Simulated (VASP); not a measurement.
VASP runs on BaZn$_{2}$As$_{2}$ (space group I4/mmm) share one base input (PBE GGA, plane waves, VASP's PBE PAW potentials (set 64)) and change the settings named in each case.

POSCAR:
```
Ba(ZnAs)2
7.4044210
 -0.2773728020   0.2773728020   0.9198524773
  0.2773728020  -0.2773728020   0.9198524773
  0.2773728020   0.2773728020  -0.9198524773
Ba Zn As
1 2 2
Direct
  0.0000000000   0.0000000000   0.0000000000
  0.7500000000   0.2500000000   0.5000000000
  0.2500000000   0.7500000000   0.5000000000
  0.6386100000   0.6386100000   0.0000000000
  0.3613900000   0.3613900000   0.0000000000
```

### INCAR
```
NELM = 100   ! most electronic steps
SIGMA = 0.1
LWAVE = .FALSE.
EDIFF = 1E-6   ! SCF stop (eV)
GGA = PE   ! PBE
LASPH = .TRUE.
PREC = Accurate
LREAL = .FALSE.   ! projection in real space or not
ALGO = Normal
ISMEAR = 1   ! Methfessel-Paxton
ISIF = 2
LMAXMIX = 4   ! l cut-off of mixed one-centre charges
LCHARG = .FALSE.
SYSTEM = Ba(ZnAs)2
ENCUT = 400   ! plane-wave cut-off (eV)
```

**KPOINTS**
```
Automatic mesh
0
Gamma
10 10 10
0 0 0
```

POTCAR, in this order: Ba_sv Zn As (PBE.64 set). Program: vasp_std.

```json
[
 {"change": "base run", "E(σ→0) (eV/atom)": "-3.3303", "pressure (GPa)": "2.13"},
 {"change": "LDAU = .TRUE., LDAUJ = 0 0 0, LDAUL = -1 2 -1, LDAUTYPE = 2, LDAUU = 0 1.0 0", "E(σ→0) (eV/atom)": "-3.2887", "pressure (GPa)": "1.97"},
 {"change": "LDAU = .TRUE., LDAUJ = 0 0 0, LDAUL = -1 2 -1, LDAUTYPE = 2, LDAUU = 0 2.0 0", "E(σ→0) (eV/atom)": "-3.2505", "pressure (GPa)": "1.83"},
 {"change": "LDAU = .TRUE., LDAUJ = 0 0 0, LDAUL = -1 2 -1, LDAUTYPE = 2, LDAUU = 0 3.0 0", "E(σ→0) (eV/atom)": "-3.2158", "pressure (GPa)": "…"},
 {"change": "LDAU = .TRUE., LDAUJ = 0 0 0, LDAUL = -1 2 -1, LDAUTYPE = 2, LDAUU = 0 4.0 0", "E(σ→0) (eV/atom)": "-3.1846", "pressure (GPa)": "1.48"},
 {"change": "LDAU = .TRUE., LDAUJ = 0 0 0, LDAUL = -1 2 -1, LDAUTYPE = 2, LDAUU = 0 5.0 0", "E(σ→0) (eV/atom)": "-3.1568", "pressure (GPa)": "1.27"},
 {"change": "LDAU = .TRUE., LDAUJ = 0 0 0, LDAUL = -1 2 -1, LDAUTYPE = 2, LDAUU = 0 6.0 0", "E(σ→0) (eV/atom)": "-3.1325", "pressure (GPa)": "1.04"},
 {"change": "LDAU = .TRUE., LDAUJ = 0 0 0, LDAUL = -1 2 -1, LDAUTYPE = 2, LDAUU = 0 8.0 0", "E(σ→0) (eV/atom)": "-3.0947", "pressure (GPa)": "0.50"},
 {"change": "LDAU = .TRUE., LDAUJ = 0 0 0, LDAUL = -1 2 -1, LDAUTYPE = 2, LDAUU = 0 5.0 0, LMAXMIX = 2", "E(σ→0) (eV/atom)": "-3.1568", "pressure (GPa)": "1.27"}
]
```

Q: Complete the blanks.

A: 
- LDAU = .TRUE., LDAUJ = 0 0 0, LDAUL = -1 2 -1, LDAUTYPE = 2, LDAUU = 0 3.0 0, pressure (GPa): 1.67

Energies of different potentials or functionals have different zeros. Unless said otherwise, spin-orbit coupling is left out, though it shifts the bands of the heavy elements here.

Left out are runs that ran out of time, are held back, or changed the cell or the kind of run, fixed moments of cells without a moment, rows past the twelfth, gaps on odd meshes, pressures of charged cells and columns that move by less than the noise.

The structure comes from a computed database's BaZn2As2 entry (I4/mmm); how it stands against other phases isn't given here. The cell was not relaxed at this level.
